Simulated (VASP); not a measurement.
A convergence study with VASP on Sn (diamond): one setting is varied, all else stays as given below, so the limit is that of these other settings. Each run relaxes cell and ions from the cell shown. The basis is that of the starting cell, so low cut-offs carry a Pulay error.

```xyz
2
Lattice="0.0000 3.2445 3.2445 3.2445 0.0000 3.2445 3.2445 3.2445 0.0000" Properties=species:S:1:pos:R:3 pbc="T T T"
Sn     0.0000     0.0000     0.0000
Sn     1.6222     1.6222     1.6222
```

Computed with PBEsol GGA, VASP's PBE PAW potentials (set 64) (plane waves; VASP). The tightest run used: 700 eV cut-off, 6×6×6 Γ-centred mesh, Gaussian smearing of 0.050 eV, potentials Sn_d.

```json
[
 {"setting": "ENCUT = 200", "relaxed volume (Å³/atom)": "30.852", "E (eV/atom)": "-4.2417", "plane waves": "447"},
 {"setting": "ENCUT = 250", "relaxed volume (Å³/atom)": "34.767", "E (eV/atom)": "-4.2145", "plane waves": "624"},
 {"setting": "ENCUT = 300", "relaxed volume (Å³/atom)": "34.719", "E (eV/atom)": "-4.2136", "plane waves": "821"},
 {"setting": "ENCUT = 350", "relaxed volume (Å³/atom)": "34.700", "E (eV/atom)": "-4.2123", "plane waves": "1032"}
]
```

Task: These are the cheaper rows. Estimate the results at ENCUT = 700, and how far the last row shown lies from them.

Result: 
```json
[
 {"quantity": "relaxed volume (Å³/atom)", "tightest run": "34.996", "last row shown is off by": "-0.296"},
 {"quantity": "E (eV/atom)", "tightest run": "-4.2155", "last row shown is off by": "0.0031"}
]
```

The compound is Sn in the diamond structure, grey tin, stable below 13 °C.
